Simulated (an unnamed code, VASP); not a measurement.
# Cross-check of Ge4H3 (zigzag Ge ribbon N=2 H/H2 edges) between VASP and the unnamed code, part 2 of 2

Wanted: the spread between two codes on one cell, functional and k mesh. Of the first pair: The structure shown is the start of the unnamed-code relaxation below; VASP solves that cell, so the two are compared at the walk's first step.

VASP 6.6.1 and the unnamed code.

So far: Starting point; the unnamed code: relaxation, PBE.

## 3. VASP: single point, PBE, start cell, pair 1

Level of this step: PBE, spin-polarised from a ferromagnetic start; plane waves and PAW (H, Ge_d) (VASP).

The same cell, functional, mesh and smearing now go to VASP, with its own data sets.

Lines of VASP's logs that name or quote its potential files are left out.

Input file INCAR:

```
SYSTEM = Ge4H3
PREC = Accurate
ENCUT = 410
EDIFF = 1E-06
NELM = 200
ISMEAR = -1
SIGMA = 0.05
LREAL = .FALSE.
ALGO = Normal
GGA = PE
NBANDS = 41
ISPIN = 2
MAGMOM = 0.01 -0 0.04 0.03 0 -0.01 0.16
LORBIT = 11
LWAVE = .FALSE.
LCHARG = .FALSE.
ISIF = 2
LASPH = .TRUE.
GGA_COMPAT = .FALSE.
KPAR = 2
```

Input file POSCAR:

```
Ge4H3
1.0
   14.1540000000      0.0000000000      0.0000000000
    0.0000000000      9.4640000000      0.0000000000
    0.0000000000      0.0000000000      4.0876400000
H Ge
3 4
Direct
    0.2472799209      0.5707945900      0.0000000000
    0.7527200791      0.6301775148      0.0000000000
    0.7527200791      0.3698224852      0.0000000000
    0.3539635439      0.5707945900      0.0000000000
    0.6874381800      0.5000000000      0.0000000000
    0.4373322029      0.5000000000      0.5000000000
    0.6040695210      0.5707945900      0.5000000000
```

Input file KPOINTS:

```
Automatic mesh
0
Gamma
1 1 20
0 0 0
```

Potentials, in the order of the species: H and Ge_d (PBE family, release 64).

Launch:

```bash
> mpirun -np 2 vasp_std
```

Numbers of over 12 decimals in the logs are rounded to 6 here.

The log of the run:

```text
[banner, memory and clock lines left out]
running    2 mpi-ranks, on    1 nodes
 distrk:  each k-point on    1 cores,    2 groups
 distr:  one band on    1 cores,    1 groups

 POSCAR found type information on POSCAR H Ge
 POSCAR found :  2 types and       7 ions
 LDA part: xc-table for (Slater+PW92), standard interpolation
 POSCAR, INCAR and KPOINTS ok, starting setup
 FFT: planning ... GRIDC
 FFT: planning ... GRID_SOFT
 FFT: planning ... GRID
 WAVECAR not read
 entering main loop
       N       E                     dE             d eps       ncg     rms          rms(c)
DAV:   1     0.386178185044E+03    0.38618E+03   -0.26616E+04  2092   0.148E+03
DAV:   2     0.303492204681E+02   -0.35583E+03   -0.34584E+03  2229   0.347E+02
DAV:   3    -0.240900229461E+02   -0.54439E+02   -0.54181E+02  2569   0.144E+02
DAV:   4    -0.262395995107E+02   -0.21496E+01   -0.21467E+01  2148   0.357E+01
DAV:   5    -0.263483133528E+02   -0.10871E+00   -0.10871E+00  2782   0.743E+00    0.686E+00
DAV:   6    -0.254989351199E+02    0.84938E+00   -0.65448E-01  2310   0.183E+01    0.383E+00
DAV:   7    -0.251459320099E+02    0.35300E+00   -0.10173E+00  2390   0.108E+01    0.107E+00
DAV:   8    -0.251460837782E+02   -0.15177E-03   -0.19079E-01  2224   0.371E+00    0.555E-01
DAV:   9    -0.251399270444E+02    0.61567E-02   -0.30610E-02  2197   0.183E+00    0.357E-01
DAV:  10    -0.251355396502E+02    0.43874E-02   -0.37084E-02  1930   0.155E+00    0.243E-01
DAV:  11    -0.251241940372E+02    0.11346E-01   -0.20102E-02  2083   0.987E-01    0.187E-01
DAV:  12    -0.251155791845E+02    0.86149E-02   -0.14027E-02  2162   0.739E-01    0.104E-01
DAV:  13    -0.251325715129E+02   -0.16992E-01   -0.90171E-03  2112   0.677E-01    0.602E-02
DAV:  14    -0.251454204686E+02   -0.12849E-01   -0.50243E-03  1945   0.432E-01    0.439E-02
[...]
DAV:  19    -0.251492941432E+02   -0.38574E-03   -0.21824E-05  1818   0.352E-02    0.386E-03
DAV:  20    -0.251496234306E+02   -0.32929E-03   -0.29553E-05  1927   0.504E-02    0.293E-03
DAV:  21    -0.251496929837E+02   -0.69553E-04   -0.67564E-06  1702   0.226E-02    0.160E-03
DAV:  22    -0.251497185997E+02   -0.25616E-04   -0.29138E-06  1409   0.126E-02    0.769E-04
DAV:  23    -0.251497256920E+02   -0.70924E-05   -0.83450E-07  1648   0.637E-03    0.481E-04
DAV:  24    -0.251497301525E+02   -0.44605E-05   -0.37475E-07  1408   0.115E-02    0.263E-04
DAV:  25    -0.251497316532E+02   -0.15007E-05   -0.14886E-07  1563   0.345E-03    0.199E-04
DAV:  26    -0.251497320281E+02   -0.37491E-06   -0.37538E-08  1483   0.364E-03
   1 F= -.25149732E+02 E0= -.25140530E+02  d E =-.184032E-01  mag=     0.7707
```

OUTCAR, selected parts (step 3):

```text
ion  position               nearest neighbor table
   1  0.247  0.571  0.000-   4 1.51
   2  0.753  0.630  0.000-   5 1.54
   3  0.753  0.370  0.000-   5 1.54
   4  0.354  0.571  0.000-   1 1.51   6 2.45   6 2.45
   5  0.687  0.500  0.000-   2 1.54   3 1.54   7 2.45   7 2.45
   6  0.437  0.500  0.500-   7 2.45   4 2.45   4 2.45
   7  0.604  0.571  0.500-   6 2.45   5 2.45   5 2.45

  LATTYP: Found a simple orthorhombic cell.
 ALAT       =     4.0876400000
 B/A-ratio  =     2.3152723821
 C/A-ratio  =     3.4626336957

 Subroutine GETGRP returns: Found  2 space group operations
 (whereof  2 operations were pure point group operations)

The static configuration has the point symmetry C_1h.

 Found     11 irreducible k-points:

   k-points           NKPTS =     11   k-points in BZ     NKDIM =     11   number of bands    NBANDS=     41

   dimension x,y,z NGX =    96 NGY =   64 NGZ =   28
   dimension x,y,z NGXF=   192 NGYF=  128 NGZF=   56

   ENCUT  =  410.0 eV  30.13 Ry    5.49 a.u.  23.37 15.63  6.75*2*pi/ulx,y,z

   NELECT =      59.0000    total number of electrons

 k-points in reciprocal lattice and weights: Automatic mesh
   0.00000000  0.00000000  0.00000000       0.050
   0.00000000  0.00000000  0.05000000       0.100
   0.00000000  0.00000000  0.10000000       0.100
   0.00000000  0.00000000  0.15000000       0.100
   0.00000000  0.00000000  0.20000000       0.100
   0.00000000  0.00000000  0.25000000       0.100
   0.00000000  0.00000000  0.30000000       0.100
   0.00000000  0.00000000  0.35000000       0.100
   0.00000000  0.00000000  0.40000000       0.100
   0.00000000  0.00000000  0.45000000       0.100
   0.00000000  0.00000000  0.50000000       0.050

 average (electrostatic) potential at core
       1 -40.2013       2 -39.3784       3 -39.8195       4 -82.0344       5 -81.6791
       6 -81.9035       7 -81.8217

 E-fermi :  -2.9631

 spin component 1
 k-point     1 :       0.0000    0.0000    0.0000
  band No.  band energies     occupation
    ...
     26      -5.0974      1.00000
     27      -4.7879      1.00000
     28      -4.5300      1.00000
     29      -3.8132      1.00000
     30      -3.5237      0.99999
     31      -1.5100      0.00000
     32      -1.2593      0.00000
     33      -0.7401      0.00000
     34       0.6007      0.00000
     35       0.9674      0.00000
    ...

 k-point     2 :       0.0000    0.0000    0.0500
  band No.  band energies     occupation
    ...
     26      -5.1370      1.00000
     27      -4.8529      1.00000
     28      -4.5973      1.00000
     29      -3.9862      1.00000
     30      -3.4459      0.99994
     31      -1.3287      0.00000
     32      -1.1257      0.00000
     33      -0.6934      0.00000
     34       0.6034      0.00000
     35       0.9384      0.00000
    ...

 k-point     3 :       0.0000    0.0000    0.1000
  band No.  band energies     occupation
    ...
     26      -5.3591      1.00000
     27      -4.9518      1.00000
     28      -4.7198      1.00000
     29      -4.2680      1.00000
     30      -3.3479      0.99955
     31      -1.0245      0.00000
     32      -0.8242      0.00000
     33      -0.4220      0.00000
     34       0.5671      0.00000
     35       0.9107      0.00000
    ...

 k-point     4 :       0.0000    0.0000    0.1500
  band No.  band energies     occupation
    ...
     26      -5.7311      1.00000
     27      -5.1297      1.00000
     28      -4.7813      1.00000
     29      -4.4515      1.00000
     30      -3.2724      0.99795
     31      -0.9816      0.00000
     32      -0.4094      0.00000
     33       0.1066      0.00000
     34       0.4388      0.00000
     35       1.0134      0.00000
    ...

 k-point     5 :       0.0000    0.0000    0.2000
  band No.  band energies     occupation
    ...
     26      -6.1059      1.00000
     27      -5.3973      1.00000
     28      -4.7742      1.00000
     29      -4.5210      1.00000
     30      -3.2109      0.99302
     31      -1.0456      0.00000
     32      -0.2030      0.00000
     33       0.2791      0.00000
     34       0.6716      0.00000
     35       1.1433      0.00000
    ...

 k-point     6 :       0.0000    0.0000    0.2500
  band No.  band energies     occupation
    ...
     26      -6.4178      1.00000
     27      -5.6126      1.00000
     28      -4.8323      1.00000
     29      -4.4718      1.00000
     30      -3.1570      0.97973
     31      -1.1815      0.00000
     32      -0.2449      0.00000
     33       0.2293      0.00000
     34       0.9349      0.00000
     35       1.2016      0.00000
    ...

  Total        0.2807204     -0.1931750     -0.9216391      0.3724876      0.0000000      0.0000000
  in kB        0.8214062     -0.5652426     -2.6967762      1.0899231      0.0000000      0.0000000
  external PRESSURE =      -0.8135375 kB  Pullay stress =       0.0000000 kB

  energy-cutoff  :      410.00
  volume of cell :      547.55
      direct lattice vectors                 reciprocal lattice vectors
    14.154000000  0.000000000  0.000000000     0.070651406  0.000000000  0.000000000
     0.000000000  9.464000000  0.000000000     0.000000000  0.105663567  0.000000000
     0.000000000  0.000000000  4.087640000     0.000000000  0.000000000  0.244639939

 POSITION                                       TOTAL-FORCE (eV/Angst)
 -----------------------------------------------------------------------------------
      3.50000      5.40200      0.00000        -0.756567     -0.120076      0.000000
     10.65400      5.96400      0.00000         0.420409      0.099531      0.000000
     10.65400      3.50000      0.00000         0.040171     -0.189242      0.000000
      5.01000      5.40200      0.00000         1.276504     -0.001719      0.000000
      9.73000      4.73200      0.00000        -0.111213      0.285279      0.000000
      6.19000      4.73200      2.04382        -0.213738      0.162893      0.000000
      8.55000      5.40200      2.04382        -0.655565     -0.236666      0.000000
 -----------------------------------------------------------------------------------
    total drift:                                0.002267     -0.002139      0.000004

  FREE ENERGIE OF THE ION-ELECTRON SYSTEM (eV)
  ---------------------------------------------------
  free  energy   TOTEN  =       -25.1497320281 eV

  energy  without entropy=      -25.1313288564  energy(sigma->0) =      -25.14053044

 total charge
# of ion       s       p       d       tot
------------------------------------------
    1        0.548   0.014   0.000   0.563
    2        0.548   0.013   0.000   0.561
    3        0.537   0.013   0.000   0.550
    4        1.149   1.211  10.015  12.375
    5        1.099   1.377  10.052  12.528
    6        1.174   1.119  10.001  12.294
    7        1.184   1.118  10.002  12.303
--------------------------------------------------
tot          6.239   4.865  40.070  51.174

 magnetization (x)
# of ion       s       p       d       tot
------------------------------------------
    1       -0.001   0.001   0.000  -0.000
    2        0.004   0.000   0.000   0.004
    3        0.019  -0.000   0.000   0.019
    4        0.012   0.135  -0.001   0.146
    5        0.003   0.014   0.008   0.025
    6       -0.007  -0.019   0.004  -0.021
    7        0.026   0.149  -0.001   0.173
--------------------------------------------------
tot          0.056   0.279   0.010   0.345

[... 6 further parts left out ...]
```

## 4. Differences

Known differences besides the potentials themselves: VASP starts from the moments at which the unnamed code ended; the cutoff is 420 eV in the unnamed code and 410 eV in VASP. Total energies have different zeros and are not compared.

Forces (eV/Å; atoms numbered as in POSCAR):

```tsv
atom	unnamed code x, y, z	VASP x, y, z
H1	-0.784, -0.119, 0.000	-0.757, -0.120, 0.000
H2	0.434, 0.117, 0.000	0.420, 0.100, 0.000
H3	0.056, -0.208, 0.000	0.040, -0.189, 0.000
Ge4	1.299, -0.002, 0.000	1.277, -0.002, 0.000
Ge5	-0.138, 0.285, 0.000	-0.111, 0.285, 0.000
Ge6	-0.213, 0.162, 0.000	-0.214, 0.163, 0.000
Ge7	-0.653, -0.235, 0.000	-0.656, -0.237, 0.000
```

The forces differ by 12 meV/Å r.m.s., which is 3.1 % of the r.m.s. force of 0.384 eV/Å (both taken over all components). Moments aren't recorded for both runs of this pair, so they may hold unlike magnetic states.

## 5. The unnamed code: relaxation, PBE

This run makes the geometry at which the two programs are then compared. The cell compared in this pair holds 544.50 Å³, against 547.55 Å³ for the pair before.

The structure compared here is the end of the unnamed-code relaxation.

This is the run of step 2 again, met here at its other cell.

## 6. VASP: single point, PBE, cell relaxed in part, pair 2

The same cell, functional, mesh and smearing now go to VASP, with its own data sets.

Changes to INCAR since step 3:

```diff
@@ -2,3 +2,3 @@
 PREC = Accurate
-ENCUT = 410
+ENCUT = 500
 EDIFF = 1E-06
```

Input file POSCAR:

```
Ge4H3
1.0
   14.1540000000      0.0000000000      0.0000000000
    0.0000000000      9.4640000000      0.0000000000
    0.0000000000      0.0000000000      4.0648445452
H Ge
3 4
Direct
    0.2551925652      0.5178508519      0.0000000000
    0.7837271370      0.6071879065      0.0000000000
    0.7102304395      0.3686486802      0.0000000000
    0.3582724999      0.5772589673      0.0000000000
    0.6874161697      0.5294116857      0.0000000000
    0.4404021772      0.5142133210      0.5000000000
    0.6002825385      0.5978123574      0.5000000000
```

KPOINTS is that of step 3.

Launch:

```bash
> mpirun -np 2 vasp_std
```

The log of the run:

```text
[... set-up lines as in an earlier step ...]
 entering main loop
       N       E                     dE             d eps       ncg     rms          rms(c)
DAV:   1     0.409409759194E+03    0.40941E+03   -0.28550E+04  2133   0.164E+03
DAV:   2     0.357264274015E+02   -0.37368E+03   -0.36229E+03  2140   0.383E+02
DAV:   3    -0.238902983660E+02   -0.59617E+02   -0.59374E+02  2626   0.152E+02
DAV:   4    -0.262828182673E+02   -0.23925E+01   -0.23836E+01  2134   0.379E+01
[...]
DAV:  22    -0.253905104090E+02   -0.18339E-04   -0.18101E-06  1419   0.108E-02    0.571E-04
DAV:  23    -0.253905141405E+02   -0.37315E-05   -0.79935E-07  1510   0.439E-03    0.274E-04
DAV:  24    -0.253905149371E+02   -0.79662E-06   -0.79772E-08  1566   0.420E-03
   1 F= -.25390515E+02 E0= -.25390009E+02  d E =-.101171E-02  mag=     0.9972
```

From OUTCAR (step 6):

```text
  Total       -0.1891735     -0.1211830     -0.0921159     -0.0258677      0.0000000      0.0000000
  in kB       -0.5566383     -0.3565780     -0.2710487     -0.0761150      0.0000000      0.0000000
  external PRESSURE =      -0.3947550 kB  Pullay stress =       0.0000000 kB

 POSITION                                       TOTAL-FORCE (eV/Angst)
 -----------------------------------------------------------------------------------
      3.61200      4.90094      0.00000         0.023750      0.009218      0.000000
     11.09287      5.74643      0.00000        -0.024557     -0.012849      0.000000
     10.05260      3.48889      0.00000        -0.006719      0.027298      0.000000
      5.07099      5.46318      0.00000        -0.022425     -0.010636      0.000000
      9.72969      5.01035      0.00000         0.030302     -0.012748      0.000000
      6.23345      4.86651      2.03242         0.000521      0.002045      0.000000
      8.49640      5.65770      2.03242        -0.000873     -0.002328      0.000000
 -----------------------------------------------------------------------------------
    total drift:                               -0.000391     -0.002577     -0.000006

  FREE ENERGIE OF THE ION-ELECTRON SYSTEM (eV)
  ---------------------------------------------------
  free  energy   TOTEN  =       -25.3905149371 eV

  energy  without entropy=      -25.3895032281  energy(sigma->0) =      -25.39000908

 magnetization (x)
# of ion       s       p       d       tot
------------------------------------------
    1        0.002   0.001   0.000   0.003
    2       -0.001   0.000   0.000  -0.001
    3        0.031  -0.000   0.000   0.031
    4        0.025   0.163  -0.002   0.185
    5        0.004   0.010   0.010   0.024
    6       -0.008  -0.015   0.006  -0.017
    7        0.026   0.201  -0.001   0.225
--------------------------------------------------
tot          0.079   0.359   0.013   0.451

[... 1 part as in an earlier step ...]

[... 2 further parts left out ...]
[key lines of the parts left out:]
E-fermi :  -2.9529
```

## 7. Side by side

What differs besides the data sets and the points named for the pairs above, as far as they apply: the cutoff is 420 eV in the unnamed code and 500 eV in VASP; the unnamed code's pressure holds a Pulay correction, VASP's none; site moments are counted in spheres of each program's own size. Total energies have different zeros and are not compared.

Both answers:

```tsv
quantity	unnamed code	VASP	difference
pressure (GPa)	0.01	-0.04	+0.05
total moment (μB)	1.00	1.00	0.00
moment on Ge7 (μB)	0.16	0.23	-0.07
moment on Ge4 (μB)	0.03	0.18	-0.16
```

The largest component of a force difference here is 30 meV/Å. The two runs ended with unlike total or site moments, perhaps in different magnetic states: the unnamed code left the typed order; the other differences may follow from that, so they don't measure the programs' precision.

## 8. Outcome

```
r.m.s. force difference (single point, PBE, start cell, pair 1)              : 3.1 % of the r.m.s. force
difference in total moment (single point, PBE, cell relaxed in part, pair 2) : -1.0e-5 μB
r.m.s. force difference (single point, PBE, cell relaxed in part, pair 2)    : 13 meV/Å
```

The r.m.s. force difference is 13 meV/Å (single point, PBE, cell relaxed in part, pair 2), beyond the 12 meV/Å picked in this series as the mark of a large difference. What causes the difference of the single point, PBE, start cell, pair 1 pair stays open here. The runs of the single point, PBE, cell relaxed in part, pair 2 pair ended with unlike moments, so it says little about numerical agreement. By the marks of this series, far apart in the single point, PBE, cell relaxed in part, pair 2 pair: the r.m.s. force difference, 13 meV/Å. What causes the difference of the single point, PBE, cell relaxed in part, pair 2 pair stays open here. How closely two codes agree says nothing of how well the functional describes the real material.

[Lines on the potential files, build, host, timing and source positions are cut from VASP's logs without a mark.]

[Logs are printed without paths, hosts, clocks, repeated set-up lines and the standing remarks that a program may print on its own settings, such as how far it seeks lower states.]

[Hosts, paths, dates, database ids (printed as entryN), source tags and the programs' standing remarks are cut or masked in the printed files.]

[VASP runs that did not converge can be left out without a line of their own.]
